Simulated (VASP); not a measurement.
```xyz
3
Lattice="0.0000 3.1542 3.1542 3.1542 0.0000 3.1542 3.1542 3.1542 0.0000" Properties=species:S:1:pos:R:3 pbc="T T T"
Mg     1.5771     1.5771     1.5771
Mg     4.7313     4.7313     4.7313
Ge     0.0000     0.0000     0.0000
```

The numbers are results of optB86b-vdW, VASP's PBE PAW potentials (set 64) (plane waves; VASP 6.6.1), not measurements. Settings: 520 eV cut-off, 6×6×6 Γ-centred mesh, Gaussian smearing of 0.050 eV, potentials Mg Ge_d.

Task: Give the stress tensor in GPa (positive for a compressed cell).

Result: 
```
1.67  0.00  0.00
0.00  1.67  0.00
0.00  0.00  1.67
```
The pressure is its mean diagonal, 1.67 GPa.

The compound is Mg2Ge in the antifluorite structure. This cell is one point of a volume scan, at 0.97 of the reference volume.
